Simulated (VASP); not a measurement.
A convergence study with VASP on HfN (rock salt): one setting is varied, all else stays as given below, so the limit is that of these other settings. Each run relaxes cell and ions; the cell shown is the tightest run's result. The basis is that of the starting cell, so low cut-offs carry a Pulay error.

```yaml
crystal:
  lattice:
    - [0.00000, 2.26702, 2.26702]
    - [2.26702, 0.00000, 2.26702]
    - [2.26702, 2.26702, 0.00000]
  atoms:
    - { symbol: Hf, position: [0.00000, 0.00000, 0.00000] }
    - { symbol: N, position: [0.50000, 0.50000, 0.50000] }
```

All values below come from PBE GGA, VASP's PBE PAW potentials (set 64) (plane waves; VASP). The tightest run used: 800 eV cut-off, 12×12×12 Γ-centred mesh, first-order Methfessel-Paxton smearing of 0.10 eV, potentials Hf_pv N.

The reference is ENCUT = 800, which took about 50 core-seconds. Times come from single runs on busy shared machines, so they are rough: good to a factor of about 2.

Problem. Of the settings ENCUT = 250; ENCUT = 300; ENCUT = 350; ENCUT = 400; ENCUT = 450; ENCUT = 500; ENCUT = 550; ENCUT = 600; ENCUT = 650; ENCUT = 700; ENCUT = 750; ENCUT = 800, which is the lowest that keeps the difference from the reference in relaxed volume (Å³/atom) within 0.02 from there on, and what does it cost?

Solution. ENCUT = 500; its cost over the reference is within a factor of 2.
```json
[
 {"setting": "ENCUT = 250", "difference in relaxed volume (Å³/atom)": "1.110", "cost over the reference": "about 1/3"},
 {"setting": "ENCUT = 300", "difference in relaxed volume (Å³/atom)": "0.637", "cost over the reference": "within a factor of 2"},
 {"setting": "ENCUT = 350", "difference in relaxed volume (Å³/atom)": "0.331", "cost over the reference": "about 1/3"},
 {"setting": "ENCUT = 400", "difference in relaxed volume (Å³/atom)": "0.131", "cost over the reference": "about 1/2"},
 {"setting": "ENCUT = 450", "difference in relaxed volume (Å³/atom)": "0.035", "cost over the reference": "about 1/2"},
 {"setting": "ENCUT = 500", "difference in relaxed volume (Å³/atom)": "0.004", "cost over the reference": "within a factor of 2"},
 {"setting": "ENCUT = 550", "difference in relaxed volume (Å³/atom)": "0.002", "cost over the reference": "within a factor of 2"},
 {"setting": "ENCUT = 600", "difference in relaxed volume (Å³/atom)": "0.005", "cost over the reference": "within a factor of 2"},
 {"setting": "ENCUT = 650", "difference in relaxed volume (Å³/atom)": "0.007", "cost over the reference": "within a factor of 2"},
 {"setting": "ENCUT = 700", "difference in relaxed volume (Å³/atom)": "0.005", "cost over the reference": "within a factor of 2"},
 {"setting": "ENCUT = 750", "difference in relaxed volume (Å³/atom)": "0.002", "cost over the reference": "within a factor of 2"},
 {"setting": "ENCUT = 800", "difference in relaxed volume (Å³/atom)": "0.000", "cost over the reference": "reference"}
]
```

Left out are rungs that failed or repeat a setting and relaxations that didn't move; long series are thinned to 24 rows.

The compound is HfN in the rock salt structure. The electron count is odd and the run is not spin-polarised, which forces a metal.
